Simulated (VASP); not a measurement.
Level of theory: PBE GGA, VASP's PBE PAW potentials (set 64) (plane waves; VASP).

Input for VASP

### KPOINTS
```
Automatic mesh
0
G
 9 9 9
0 0 0
```

### INCAR
```
# general
SYSTEM  = Sr
PREC    = Accurate
ENCUT   = 400
LREAL   = .FALSE.
LASPH   = .TRUE.

# electronic loop
EDIFF   = 1E-6
NELM    = 100
ALGO    = Normal
LMAXMIX = 4

# smearing
ISMEAR  = 1
SIGMA   = 0.1

# functional
GGA     = PE

# ions
ISIF    = 2

# output
LWAVE   = .FALSE.
LCHARG  = .FALSE.
```

File POSCAR:
```
Sr
1
    0.0000000000     3.0730830000     3.1201100000
    3.0870310000     0.0000000000     3.1201100000
    3.0870310000     3.0730830000     0.0000000000
Sr
1
Direct
  0.0000000000   0.0000000000   0.0000000000
```

POTCAR, in this order: Sr_sv (PBE.64 set). Program: vasp_std.

The resulting files:

OUTCAR:
```
 ion  position               nearest neighbor table
   1  0.000  0.000  0.000-
  LATTYP: Found a face centered orthorhombic cell.
 ALAT       =     6.1461660000
 B/A-ratio  =     1.0045387645
 C/A-ratio  =     1.0153028734
 Subroutine PRICEL returns:
 Original cell was already a primitive cell.
 Subroutine GETGRP returns: Found  8 space group operations
The static configuration has the point symmetry D_2h.
The dynamic configuration has the point symmetry D_2h.
 Subroutine INISYM returns: Found  8 space group operations
 Subroutine IBZKPT returns following result:
 Found    125 irreducible k-points:

 Following reciprocal coordinates:
            Coordinates               Weight
  0.000000  0.000000  0.000000      1.000000
  0.111111  0.000000  0.000000      8.000000
  0.222222 -0.000000 -0.000000      8.000000
  0.333333 -0.000000  0.000000      8.000000
  0.444444 -0.000000 -0.000000      8.000000
  0.111111  0.111111  0.000000      2.000000
  0.222222  0.111111  0.000000      8.000000
  0.333333  0.111111 -0.000000      8.000000
  0.444444  0.111111  0.000000      8.000000
 -0.444444  0.111111  0.000000      8.000000
 -0.333333  0.111111  0.000000      8.000000
 -0.222222  0.111111 -0.000000      8.000000
 -0.111111  0.111111 -0.000000      4.000000
  0.222222  0.222222  0.000000      2.000000
  0.333333  0.222222  0.000000      8.000000
  0.444444  0.222222  0.000000      8.000000
 -0.444444  0.222222  0.000000      8.000000
 -0.333333  0.222222  0.000000      8.000000
 -0.222222  0.222222  0.000000      4.000000
  0.333333  0.333333  0.000000      2.000000
  0.444444  0.333333 -0.000000      8.000000
 -0.444444  0.333333  0.000000      8.000000
 -0.333333  0.333333  0.000000      4.000000
...
```

File OSZICAR:
```
       N       E                     dE             d eps       ncg     rms          rms(c)
DAV:   1     0.315822573886E+02    0.31582E+02   -0.42239E+03  2250   0.773E+02
DAV:   2    -0.265046950095E+00   -0.31847E+02   -0.31603E+02  2448   0.149E+02
DAV:   3    -0.156187310808E+01   -0.12968E+01   -0.12877E+01  3330   0.247E+01
DAV:   4    -0.161707477065E+01   -0.55202E-01   -0.55085E-01  3323   0.454E+00
DAV:   5    -0.161773895021E+01   -0.66418E-03   -0.66377E-03  3528   0.396E-01    0.106E+01
DAV:   6    -0.161978177240E+01   -0.20428E-02   -0.67323E-03  2955   0.109E+00    0.594E+00
DAV:   7    -0.162109295674E+01   -0.13112E-02   -0.11563E-02  2581   0.141E+00    0.292E-01
DAV:   8    -0.162110007175E+01   -0.71150E-05   -0.19597E-03  3546   0.267E-01    0.126E-01
DAV:   9    -0.162112117058E+01   -0.21099E-04   -0.26014E-05  3078   0.593E-02    0.357E-02
DAV:  10    -0.162113898506E+01   -0.17814E-04   -0.10875E-05  2742   0.323E-02    0.448E-02
DAV:  11    -0.162113828604E+01    0.69902E-06   -0.66886E-07  1955   0.883E-03
   1 F= -.16211383E+01 E0= -.16207981E+01  d E =-.102047E-02
```

**OUTCAR**
```
------------------------ aborting loop because EDIFF is reached ----------------------------------------
  FORCE on cell =-STRESS in cart. coord.  units (eV):
  Direction    XX          YY          ZZ          XY          YZ          ZX
  --------------------------------------------------------------------------------------
  Total       -0.3078534     -0.3011552     -0.3257449      0.0000000      0.0000000      0.0000000
  in kB       -8.3318088     -8.1505271     -8.8160306      0.0000000      0.0000000      0.0000000
  external PRESSURE =      -8.4327888 kB  Pullay stress =       0.0000000 kB
  volume of cell :       59.20
      direct lattice vectors                 reciprocal lattice vectors
     0.000000000  3.073083000  3.120110000    -0.161967923  0.162703057  0.160250760
     3.087031000  0.000000000  3.120110000     0.161967923 -0.162703057  0.160250760
     3.087031000  3.073083000  0.000000000     0.161967923  0.162703057 -0.160250760
 POSITION                                       TOTAL-FORCE (eV/Angst)
 -----------------------------------------------------------------------------------
      0.00000      0.00000      0.00000         0.000000      0.000000      0.000000
 -----------------------------------------------------------------------------------
    total drift:                               -0.000000     -0.000000     -0.000000
  FREE ENERGIE OF THE ION-ELECTRON SYSTEM (eV)
  ---------------------------------------------------
  free  energy   TOTEN  =        -1.6211382860 eV

  energy  without entropy=       -1.6201178133  energy(sigma->0) =       -1.62079813
```
(Selected blocks of OUTCAR.)

The compound is Sr in the fcc structure. The cell was not relaxed at this level, and the lattice is strained from cubic to face-centred orthorhombic.
